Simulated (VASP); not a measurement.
```yaml
crystal:
  lattice:
    - [1.50337, -2.74033, 0.00000]
    - [1.50337, 2.74033, 0.00000]
    - [0.00000, 0.00000, 3.51437]
  atoms:
    - { symbol: Mg, position: [0.00000, 0.00000, 0.00000] }
    - { symbol: B, position: [0.33333, 0.66667, 0.50000] }
    - { symbol: B, position: [0.69689, 0.36355, 0.50000] }
```

The base run (VASP): PBE GGA, plane waves, VASP's PBE PAW potentials (set 64). Run with 520 eV cut-off, 10×10×8 Γ-centred mesh, first-order Methfessel-Paxton smearing of 0.10 eV, potentials Mg B.

One setting is varied; ΔE counts from the most expensive setting. The base run took about 20 core-seconds. Times come from single runs on busy shared machines, so they are rough: good to a factor of about 2.

Pressures at a finite cut-off, here 520 eV, hold a Pulay part, which wasn't tested here.

```csv
setting,cost over the base run,electronic steps,ΔE (meV/atom),pressure (GPa)
KPOINTS 3×3×2 Γ-centred mesh,about 1/7,15,157.2,0.02
KPOINTS 5×5×4 Γ-centred mesh,about 1/4,12,5.0,0.02
KPOINTS 8×8×6 Γ-centred mesh,within a factor of 2,12,1.3,-0.01
base run,reference,11,0.1,0.05
KPOINTS 11×11×9 Γ-centred mesh,within a factor of 2,11,-0.4,0.09
KPOINTS 12×12×10 Γ-centred mesh,within a factor of 2,11,0.9,0.09
KPOINTS 13×13×10 Γ-centred mesh,about 2 times,12,-0.4,0.05
KPOINTS 15×15×12 Γ-centred mesh,about 3 times,12,0.0,0.06
```

Left out are runs that failed, have no time on record or changed the cell.

The compound is MgB2 in the AlB2 type structure. The cell was not relaxed at this level, it is distorted from the ideal structure.
